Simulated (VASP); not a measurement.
# DyTe (Pm-3m) in VASP: further runs

DyTe is run at these levels: PBE+U; tasks: single point.

Everything below comes from runs of VASP 6.6.1. Logs are shortened: lines on timing, memory, paths and dates and some standing lists are left out, and cuts for length are marked.

### Step 1. The cell of the first run

It takes space group Pm-3m (No. 221, cubic). Conventional cell: a = 3.693 Å, b = 3.693 Å, c = 3.693 Å, α = 90.00°, β = 90.00°, γ = 90.00°. Dy (site symmetry m-3m) has 8 Te at 3.20 Å and 6 Dy at 3.69 Å within 4.2 Å. Te (site symmetry m-3m) has 8 Dy at 3.20 Å and 6 Te at 3.69 Å within 4.2 Å.

### Step 2. Single point, PBE+U, collinear spin, ferromagnetic start

INCAR reads:

```
PREC     = Accurate       # precision mode
ENCUT    = 600            # plane-wave cutoff, eV
EDIFF    = 1E-6           # SCF threshold, eV
ISMEAR   = 0              # smearing method
SIGMA    = 0.05           # smearing width, eV
LREAL    = F              # projectors in reciprocal space
LASPH    = T              # aspherical terms in the spheres
NELM     = 200            # most SCF steps
ALGO     = Normal         # electronic algorithm
ISIF     = 2              # what is computed and relaxed
LWAVE    = F              # write WAVECAR
LCHARG   = F              # write CHGCAR
ISPIN    = 2              # spin polarisation
MAGMOM   = 1.23 0         # initial moments
LORBIT   = 11             # projections on sites
LMAXMIX  = 6              # l up to which the mixer works
LDAU     = T              # DFT+U
LDAUTYPE = 2            
LDAUL    = 3 -1           # shell
LDAUU    = 7 0            # U, eV
LDAUJ    = 0 0          
LDAUPRINT= 1            
GGA      = PE             # functional
NBANDS   = 24             # bands
GGA_COMPAT= F
```

KPOINTS reads:

```
Automatic mesh
0
Gamma
  5 5 5
```

POSCAR reads:

```
DyTe
1.0
    3.6934089000      0.0000000000      0.0000000000
    0.0000000000      3.6934089000      0.0000000000
    0.0000000000      0.0000000000      3.6934089000
Dy Te
1 1
Direct
    0.0000000000      0.0000000000      0.0000000000
    0.5000000000      0.5000000000      0.5000000000
```

Potentials or basis: VASP PAW PBE potentials, release 64 (Dy, Te).

Command:

```bash
cat potpaw_PBE.64/Dy/POTCAR potpaw_PBE.64/Te/POTCAR > POTCAR
mpirun -np 1 vasp_std > vasp.out
```

OUTCAR:

```text
PREC = Accurate
   ENCUT = 600
   EDIFF = 1E-6
   ISMEAR = 0
   LREAL = F
   LASPH = T
   NELM = 200
   ISIF = 2
   ISPIN = 2
   LORBIT = 11
   GGA = PE

 ion  position               nearest neighbor table
   1  0.000  0.000  0.000-   2 3.20   2 3.20   2 3.20   2 3.20   2 3.20   2 3.20   2 3.20   2 3.20

   2  0.500  0.500  0.500-   1 3.20   1 3.20   1 3.20   1 3.20   1 3.20   1 3.20   1 3.20   1 3.20

  LATTYP: Found a simple cubic cell.
 ALAT       =     3.6934089000

  Lattice vectors:

 A1 = (   3.6934089000,   0.0000000000,   0.0000000000)
 A2 = (   0.0000000000,   3.6934089000,   0.0000000000)
 A3 = (   0.0000000000,   0.0000000000,   3.6934089000)

Analysis of symmetry for initial positions (statically):
=====================================================================
 Subroutine PRICEL returns:
 Original cell was already a primitive cell.

 Routine SETGRP: Setting up the symmetry group for a
 simple cubic supercell.

 Subroutine GETGRP returns: Found 48 space group operations
 (whereof 48 operations were pure point group operations)
 out of a pool of 48 trial point group operations.

The static configuration has the point symmetry O_h .

Analysis of symmetry for dynamics (positions and initial velocities):
=====================================================================
 Subroutine PRICEL returns:
 Original cell was already a primitive cell.

 Routine SETGRP: Setting up the symmetry group for a
 simple cubic supercell.

 Subroutine GETGRP returns: Found 48 space group operations
 (whereof 48 operations were pure point group operations)
 out of a pool of 48 trial point group operations.

The dynamic configuration has the point symmetry O_h .

Analysis of structural, dynamic, and magnetic symmetry:
=====================================================================
 Subroutine PRICEL returns:
 Original cell was already a primitive cell.

 Routine SETGRP: Setting up the symmetry group for a
 simple cubic supercell.

 Subroutine GETGRP returns: Found 48 space group operations
 (whereof 48 operations were pure point group operations)
 out of a pool of 48 trial point group operations.

The overall configuration has the point symmetry O_h .

 Subroutine INISYM returns: Found 48 space group operations
 (whereof 48 operations are pure point group operations),
 and found     1 'primitive' translations

----------------------------------------------------------------------------------------

                                     Primitive cell

  volume of cell :      50.3828

  direct lattice vectors                    reciprocal lattice vectors
     3.693408900  0.000000000  0.000000000     0.270752583  0.000000000  0.000000000
     0.000000000  3.693408900  0.000000000     0.000000000  0.270752583  0.000000000
     0.000000000  0.000000000  3.693408900     0.000000000  0.000000000  0.270752583

  length of vectors
[... 112 lines left out ...]
 onsite density matrix

spin component  1

  0.9883  0.0000 -0.0020  0.0000 -0.0000 -0.0000 -0.0000
  0.0000  0.9960 -0.0000 -0.0000  0.0000 -0.0000  0.0000
 -0.0020 -0.0000  0.9893 -0.0000 -0.0000  0.0000  0.0000
  0.0000 -0.0000 -0.0000  0.9867 -0.0000 -0.0000 -0.0000
 -0.0000  0.0000 -0.0000 -0.0000  0.9893 -0.0000  0.0020
 -0.0000 -0.0000  0.0000 -0.0000 -0.0000  0.9908 -0.0000
 -0.0000  0.0000  0.0000 -0.0000  0.0020 -0.0000  0.9883

spin component  2

  0.5736 -0.0000  0.4434  0.0000  0.0000  0.0000 -0.0000
 -0.0000  0.0075  0.0000  0.0000 -0.0000  0.0000 -0.0000
  0.4434  0.0000  0.3446 -0.0000 -0.0000 -0.0000 -0.0000
  0.0000  0.0000 -0.0000  0.9170  0.0000 -0.0000 -0.0000
  0.0000 -0.0000 -0.0000  0.0000  0.3446  0.0000 -0.4434
  0.0000  0.0000 -0.0000 -0.0000  0.0000  0.0012  0.0000
 -0.0000 -0.0000 -0.0000 -0.0000 -0.4434  0.0000  0.5736

 occupancies and eigenvectors

  o =  0.0012  v =  0.0000  0.0000  0.0000  0.0000  0.0000  0.0000  0.0000  0.6124  0.0000 -0.7906  0.0000 -0.0001 -0.0004 -0.0001      0.0000  0.0000  0.0000  0.0000  0.0000  0.0000  0.0000  0.0000  0.0000  0.0000  0.0000  0.0000  0.0000  0.0000
  o =  0.0012  v =  0.0000  0.0000  0.0000  0.0000  0.0000  0.0000  0.0000  0.0001 -0.0000 -0.0001  0.0000  0.7906 -0.0012  0.6124      0.0000  0.0000  0.0000  0.0000  0.0000  0.0000  0.0000  0.0000  0.0000  0.0000  0.0000  0.0000  0.0000  0.0000
  o =  0.0012  v =  0.0000  0.0000  0.0000  0.0000  0.0000  0.0000  0.0000  0.0002 -0.0000 -0.0003 -0.0000  0.0009  1.0000  0.0007      0.0000  0.0000  0.0000  0.0000  0.0000  0.0000  0.0000  0.0000  0.0000  0.0000  0.0000  0.0000  0.0000  0.0000
  o =  0.0075  v =  0.0000  0.0000  0.0000  0.0000  0.0000  0.0000  0.0000  0.0000  1.0000 -0.0000  0.0000  0.0000 -0.0000  0.0000      0.0000  0.0000  0.0000  0.0000  0.0000  0.0000  0.0000  0.0000  0.0000  0.0000  0.0000  0.0000  0.0000  0.0000
  o =  0.9170  v =  0.0000  0.0000  0.0000  0.0000  0.0000  0.0000  0.0000  0.0000 -0.0000  0.0000  0.0424 -0.6118 -0.0000  0.7899      0.0000  0.0000  0.0000  0.0000  0.0000  0.0000  0.0000  0.0000  0.0000  0.0000  0.0000  0.0000  0.0000  0.0000
  o =  0.9170  v =  0.0000  0.0000  0.0000  0.0000  0.0000  0.0000  0.0000  0.7906  0.0000  0.6124  0.0000  0.0000 -0.0000 -0.0000      0.0000  0.0000  0.0000  0.0000  0.0000  0.0000  0.0000  0.0000  0.0000  0.0000  0.0000  0.0000  0.0000  0.0000
  o =  0.9170  v =  0.0000  0.0000  0.0000  0.0000  0.0000  0.0000  0.0000 -0.0000 -0.0000  0.0000  0.9991  0.0260  0.0000 -0.0335      0.0000  0.0000  0.0000  0.0000  0.0000  0.0000  0.0000  0.0000  0.0000  0.0000  0.0000  0.0000  0.0000  0.0000
  o =  0.9867  v =  0.0000 -0.0000 -0.0000 -1.0000 -0.0006 -0.0000  0.0007  0.0000  0.0000  0.0000  0.0000  0.0000  0.0000  0.0000      0.0000  0.0000  0.0000  0.0000  0.0000  0.0000  0.0000  0.0000  0.0000  0.0000  0.0000  0.0000  0.0000  0.0000
  o =  0.9867  v = -0.7906  0.0000 -0.6124  0.0000 -0.0000 -0.0000 -0.0000  0.0000  0.0000  0.0000  0.0000  0.0000  0.0000  0.0000      0.0000  0.0000  0.0000  0.0000  0.0000  0.0000  0.0000  0.0000  0.0000  0.0000  0.0000  0.0000  0.0000  0.0000
  o =  0.9867  v =  0.0000 -0.0000 -0.0000  0.0009 -0.6124  0.0000  0.7906  0.0000  0.0000  0.0000  0.0000  0.0000  0.0000  0.0000      0.0000  0.0000  0.0000  0.0000  0.0000  0.0000  0.0000  0.0000  0.0000  0.0000  0.0000  0.0000  0.0000  0.0000
  o =  0.9908  v =  0.0000 -0.0000  0.0000  0.0000 -0.0051 -1.0000 -0.0039  0.0000  0.0000  0.0000  0.0000  0.0000  0.0000  0.0000      0.0000  0.0000  0.0000  0.0000  0.0000  0.0000  0.0000  0.0000  0.0000  0.0000  0.0000  0.0000  0.0000  0.0000
  o =  0.9908  v = -0.6124 -0.0000  0.7906 -0.0000  0.0000  0.0000  0.0000  0.0000  0.0000  0.0000  0.0000  0.0000  0.0000  0.0000      0.0000  0.0000  0.0000  0.0000  0.0000  0.0000  0.0000  0.0000  0.0000  0.0000  0.0000  0.0000  0.0000  0.0000
  o =  0.9908  v =  0.0000  0.0000 -0.0000  0.0000  0.7906 -0.0064  0.6124  0.0000  0.0000  0.0000  0.0000  0.0000  0.0000  0.0000      0.0000  0.0000  0.0000  0.0000  0.0000  0.0000  0.0000  0.0000  0.0000  0.0000  0.0000  0.0000  0.0000  0.0000
  o =  0.9960  v =  0.0000 -1.0000 -0.0000  0.0000  0.0000  0.0000  0.0000  0.0000  0.0000  0.0000  0.0000  0.0000  0.0000  0.0000      0.0000  0.0000  0.0000  0.0000  0.0000  0.0000  0.0000  0.0000  0.0000  0.0000  0.0000  0.0000  0.0000  0.0000

 number of electron      26.0000015 magnetization       4.3189147

 Free energy of the ion-electron system (eV)
  ---------------------------------------------------
  ext. energy  EPLUGINS =         0.00000000
  ---------------------------------------------------
  free energy    TOTEN  =       -11.45604031 eV

  energy without entropy =      -11.45448195  energy(sigma->0) =      -11.45526113

 E-fermi :   6.8761     XC(G=0): -10.7735

 val. band max:        6.7854818531   @ k =   0.4000   0.4000   0.0000
 cond. band min:       6.8852163421   @ k =   0.2000   0.2000   0.0000
 fundamental gap:      0.0997344890
 Fermi energy:         6.8761372693

 spin component 1

 k-point     1 :       0.0000    0.0000    0.0000
  band No.  band energies     occupation
      1     -38.5532      1.00000
      2     -14.6881      1.00000
      3     -14.6881      1.00000
      4     -14.6881      1.00000
      5      -5.9117      1.00000
      6       2.5478      1.00000
[... 259 lines left out ...]
     23      14.9969      0.00000
     24      16.5403      0.00000
 Fermi energy:         6.8761372693

 spin component 2

 k-point     1 :       0.0000    0.0000    0.0000
  band No.  band energies     occupation
      1     -36.6783      1.00000
      2     -13.3421      1.00000
      3     -13.3421      1.00000
      4     -13.3421      1.00000
      5      -5.8695      1.00000
      6       5.5375      1.00000
[... 259 lines left out ...]
     23      15.5929      0.00000
     24      17.0883      0.00000

------------------------ aborting loop because EDIFF is reached ----------------------------------------

  FORCE on cell =-STRESS in cart. coord.  units (eV):
  Direction    XX          YY          ZZ          XY          YZ          ZX
  --------------------------------------------------------------------------------------
  -------------------------------------------------------------------------------------
  Total        3.9100245      3.9100245      3.9100245      0.0000000      0.0000000     -0.0000000
  in kB      124.3391475    124.3391475    124.3391475      0.0000000      0.0000000     -0.0000000
  external PRESSURE =     124.3391475 kB  Pullay stress =       0.0000000 kB

 VOLUME and BASIS-vectors are now :
 -----------------------------------------------------------------------------
  energy-cutoff  :      600.00
  volume of cell :       50.38
      direct lattice vectors                 reciprocal lattice vectors
     3.693408900  0.000000000  0.000000000     0.270752583  0.000000000  0.000000000
     0.000000000  3.693408900  0.000000000     0.000000000  0.270752583  0.000000000
     0.000000000  0.000000000  3.693408900     0.000000000  0.000000000  0.270752583

 POSITION                                       TOTAL-FORCE (eV/Angst)
 -----------------------------------------------------------------------------------
      0.00000      0.00000      0.00000         0.000000      0.000000      0.000000
      1.84670      1.84670      1.84670         0.000000      0.000000      0.000000
 -----------------------------------------------------------------------------------
    total drift:                               -0.000000     -0.000000     -0.000000

  FREE ENERGIE OF THE ION-ELECTRON SYSTEM (eV)
  ---------------------------------------------------
  free  energy   TOTEN  =       -11.4560403127 eV

  energy  without entropy=      -11.4544819460  energy(sigma->0) =      -11.45526113

 total charge

# of ion       s       p       d       f       tot
--------------------------------------------------
    1        2.071   5.891   0.394   9.682  18.038
    2        1.349   2.184   0.031   0.000   3.564
--------------------------------------------------
tot          3.420   8.075   0.425   9.682  21.602

 magnetization (x)

# of ion       s       p       d       f       tot
--------------------------------------------------
    1        0.007  -0.058   0.049   4.164   4.162
    2       -0.003  -0.011   0.004   0.000  -0.009
--------------------------------------------------
tot          0.004  -0.068   0.054   4.164   4.153
```

Run time: 2.9 min. Hardware: 1 thread of Intel Xeon 8259CL, shared host; peak memory 0.22 GiB.

Results:

```yaml
Free_energy: -11.4560 eV
Pressure: 12.4 GPa
Net_moment: 4.32 μB per cell
Site_moments: Dy +4.16; Te -0.01 μB
Valence_electrons_inside_the_program's_atomic_spheres: Dy 18.04; Te 3.56
```

Levels at points of the mesh, in eV from the Fermi level:
Spin up:
```
           k point  band 13  band 14  band 15  band 16  band 17  band 18
(0.00, 0.00, 0.00)    -0.75    -0.75    -0.75    -0.45    -0.45     2.72
```
Spin down:
```csv
k point,band 7,band 8,band 9,band 10,band 11,band 12,band 13,band 14,band 15,band 16
"(0.00, 0.00, 0.00)",-1.34,-1.34,-0.24,-0.24,0.30,0.30,0.30,3.04,5.02,5.02
```

Eigenvalues of the final occupation matrices:
| site | spin | trace | eigenvalues |
| --- | --- | --- | --- |
| site 1 f | 1 | 6.93 | 0.99 0.99 0.99 0.99 0.99 0.99 1.00 |
| site 1 f | 2 | 2.76 | 0.00 0.00 0.00 0.01 0.92 0.92 0.92 |

Caveat: the magnetic or orbital state may not be the lowest; the cell stands under pressure; spin-orbit coupling is left out, which moves the levels of the heavy elements.

### Step 3. Single point, PBE+U, collinear spin, ferromagnetic start

INCAR reads:

```
SYSTEM = DyTe
ALGO = Normal ; EDIFF = 1E-6
ENCUT = 600 ; GGA = PE
GGA_COMPAT = .False. ; ISIF = 2
ISMEAR = 0 ; ISPIN = 2
LASPH = .True. ; LCHARG = .False.
LDAU = .True. ; LDAUJ = 0 0
LDAUL = 3 -1 ; LDAUPRINT = 1
LDAUTYPE = 2 ; LDAUU = 4 0
LMAXMIX = 6 ; LORBIT = 11
LREAL = .False. ; LWAVE = .False.
MAGMOM = 4 0 ; NBANDS = 24
NELM = 200 ; NUPDOWN = 4.0
PREC = Accurate ; SIGMA = 0.05
```

KPOINTS reads:

```
k-points
0
Gamma
  5 5 5
  0 0 0
```

POSCAR is that of step 2.

Potentials or basis: VASP PAW PBE potentials, release 64 (Dy, Te).

Command:

```bash
cat potpaw_PBE.64/Dy/POTCAR potpaw_PBE.64/Te/POTCAR > POTCAR
mpirun -np 1 vasp_std > vasp.out
```

Run time: 79 s. Hardware: 1 thread of Intel Xeon 8259CL, shared host; peak memory 0.21 GiB.

Results (log left out):

```
Free energy                                           : -11.9739 eV
Pressure                                              : 10.4 GPa
Net moment                                            : 4.00 μB per cell
Site moments                                          : Dy +4.14; Te -0.01 μB
Valence electrons inside the program's atomic spheres : Dy 17.95; Te 3.55
```

Eigenvalues of the final occupation matrices:
| site | spin | trace | eigenvalues |
| --- | --- | --- | --- |
| site 1 f | 1 | 6.93 | 0.99 0.99 0.99 0.99 0.99 0.99 1.00 |
| site 1 f | 2 | 2.63 | 0.00 0.00 0.00 0.01 0.87 0.87 0.87 |

Caveat: the magnetic or orbital state may not be the lowest; the cell stands under pressure; spin-orbit coupling is left out, which moves the levels of the heavy elements; the total moment is fixed, so each spin has its own Fermi level and the state may be an excited one.
